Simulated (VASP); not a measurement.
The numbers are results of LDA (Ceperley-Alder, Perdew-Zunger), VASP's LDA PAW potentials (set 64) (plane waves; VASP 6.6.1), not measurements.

Input for VASP

### KPOINTS
```
Automatic mesh
0
Gamma
8 8 2
0 0 0
```

### INCAR
```
SYSTEM = BPt2
PREC = Accurate; ENCUT = 400; LREAL = .FALSE.
LASPH = .TRUE.
EDIFF = 1E-6; NELM = 100; ALGO = Normal
LMAXMIX = 6
ISMEAR = -1; SIGMA = 0.136
ISIF = 2
LWAVE = .FALSE.; LCHARG = .FALSE.
```

File POSCAR:
```
BPt2
1
    2.9283100000     0.0000000000     0.0000000000
   -1.4641550000     2.5359910000     0.0000000000
    0.0000000000     0.0000000000    10.3572200000
B Pt
2 4
Direct
  0.6662360000   0.3327400000   0.7511140000
  0.3310720000   0.6619460000   0.2491530000
  0.6743310000   0.3373180000   0.3861500000
  0.3282410000   0.6720980000   0.6140830000
  0.3263870000   0.6628280000   0.8838380000
  0.6737330000   0.3330710000   0.1156620000
```

POTCAR, in this order: B Pt (LDA.64 set). Program: vasp_std.

### Question
What will the output report for the number of irreducible k-points (NKPTS), largest plane-wave count, number of space-group operations, FFT grid (NGX, NGY, NGZ)?

### Answer

The number of irreducible k-points (NKPTS) comes out as 68, the largest plane-wave count is 1412 and the number of space-group operations is 1. The FFT grid (NGX, NGY, NGZ) is 20 × 20 × 70.

The structure comes from a computed database's BPt2 entry; how it stands against other phases isn't given here. The cell was not relaxed at this level, atoms are displaced from their ideal sites.
